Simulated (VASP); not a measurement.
Level of theory: HSE06 screened hybrid, VASP's PBE PAW potentials (set 64) (plane waves; VASP 6.6.1).

The input files of a VASP run:

KPOINTS:
```
Automatic mesh
0
gamma
  1 1 1
0 0 0
```

### INCAR
```
AEXX=0.25
ALGO=Normal
EDIFF=1E-5
ENCUT=400
GGA=PE
HFSCREEN=0.2
ISIF=0
ISMEAR=0
ISPIN=2
ISYM=0
LASPH=.True.
LCHARG=.False.
LHFCALC=.True.
LORBIT=10
LREAL=Auto
LWAVE=.False.
MAGMOM=63*0.0159
NELECT=253.0
NELM=50
NELMIN=4
NUPDOWN=1
PREC=Normal
PRECFOCK=Fast
SIGMA=0.05
SYSTEM=C31Si32
```

POSCAR:
```
C31Si32
1
    8.7583314355     0.0000000000     0.0000000000
    0.0000000000     8.7583314355     0.0000000000
    0.0000000000     0.0000000000     8.7583314355
Si C
32 31
Direct
  0.4980485815   0.9978282030   0.9976855896
  0.7501883229   0.2510935464   0.9969914050
  0.7501477635   0.9969918812   0.2510786882
  0.0004120667   0.9983219113   0.9982936674
  0.2492589318   0.2492957803   0.9980536066
  0.4999810624   0.4986261151   0.9969025277
  0.7521349967   0.7519499050   0.9976014387
  0.2492093979   0.9981916704   0.2491472680
  0.4924259315   0.2428216868   0.2426403156
  0.7576474780   0.5070691631   0.2425645545
  0.5000825212   0.9970241864   0.4984725550
  0.7579312550   0.2425154028   0.5071184218
  0.7522417978   0.9976443819   0.7518253350
  0.0008927647   0.5004217362   0.9979636960
  0.2497432886   0.7514277336   0.9982119838
  0.0019134749   0.2510304432   0.2509795210
  0.2482171528   0.4987674986   0.2508847516
  0.4999145647   0.7527861696   0.2510014963
  0.0010656878   0.9979912926   0.5004495988
  0.2482928597   0.2510081598   0.4986541342
  0.4922958048   0.5071323248   0.5069223985
  0.7501594865   0.7526139361   0.4984626506
  0.2498804513   0.9983420676   0.7512821022
  0.5000345262   0.2511909627   0.7525511040
  0.7501213168   0.4985078566   0.7525479441
  0.0009524065   0.7516547226   0.2490301307
  0.0018783502   0.4986597508   0.4986325391
  0.2491812924   0.7516508588   0.5003317993
  0.0010208681   0.2490976037   0.7516072084
  0.2491925962   0.5004182787   0.7514567842
  0.4979909216   0.7519701710   0.7517755734
  0.0004190277   0.7512558445   0.7512134060
  0.6266893034   0.1254572282   0.1253673314
  0.8745768795   0.3734894404   0.1256318765
  0.8746745935   0.1255930945   0.3734718057
  0.1249294530   0.1247558587   0.1246175776
  0.3755501480   0.3763063101   0.1255859916
  0.6234314659   0.6244440228   0.1252170314
  0.8751923771   0.8749208083   0.1247407831
  0.3756751603   0.1257719325   0.3761737196
  0.8745806406   0.6239637402   0.3760810463
  0.6235655975   0.1253265101   0.6243017323
  0.8746520749   0.3761203971   0.6239859823
  0.8752584118   0.1247782638   0.8748905182
  0.1251408205   0.6250436692   0.1245060991
  0.3748481991   0.8748885298   0.1247604629
  0.1251054957   0.3748673985   0.3747760916
  0.3755463808   0.6240878474   0.3733457961
  0.6250808178   0.8748022062   0.3747168866
  0.1253048126   0.1246785843   0.6249155404
  0.3756329687   0.3735467431   0.6238883092
  0.6266658599   0.6242774497   0.6241590277
  0.8753017798   0.8746537254   0.6246716767
  0.3749605221   0.1249688549   0.8747146060
  0.6251036256   0.3747914620   0.8748175336
  0.8752148485   0.6247583747   0.8746437393
  0.1250694005   0.8748507713   0.3746521970
  0.1249723669   0.6249485875   0.6248155616
  0.3749505604   0.8749605487   0.6245890577
  0.1250852945   0.3748010728   0.8747649643
  0.3748767623   0.6248229827   0.8747631263
  0.6250624041   0.8748539388   0.8747050223
  0.1250330264   0.8748514011   0.8747007099
```

POTCAR, in this order: Si C (PBE.64 set). Program: vasp_gam. Read from the step before: WAVECAR.

The cell is charged, with a uniform compensating background. The supercell is sampled at Γ alone, which is coarse: total energies, pressure and levels can be off, energies of defects by several tenths of an eV.

Q: What does the run give for the energy per atom (σ→0)?

A: 
```yaml
energy per atom (σ→0): -8.445 eV/atom
```

File OSZICAR:
```
...
DAV:   4    -0.532063509629E+03    0.60827E-02   -0.52192E-03   714   0.157E-01    0.361E+00
DAV:   5    -0.532061562702E+03    0.19469E-02   -0.12235E-03   722   0.753E-02    0.207E+00
DAV:   6    -0.532060918737E+03    0.64397E-03   -0.37248E-04   714   0.439E-02    0.117E+00
DAV:   7    -0.532060715319E+03    0.20342E-03   -0.13314E-04   705   0.261E-02    0.665E-01
DAV:   8    -0.532060652941E+03    0.62378E-04   -0.36364E-05   457   0.135E-02    0.385E-01
DAV:   9    -0.532060634848E+03    0.18093E-04   -0.18078E-05   426   0.101E-02    0.217E-01
DAV:  10    -0.532060630720E+03    0.41276E-05   -0.64758E-06   410   0.553E-03
   1 F= -.53206063E+03 E0= -.53206063E+03  d E =-.114558E-10  mag=     1.0000
```

The cell is a supercell with a defect, built from SiC (zinc blende): vac_C, charge -1. The total moment was held at 1 μB. The unpaired electron is spread over the whole cell, not localised at the vacancy, so this isn't a bound state of the defect. The cell's shape comes from a PBE relaxation.
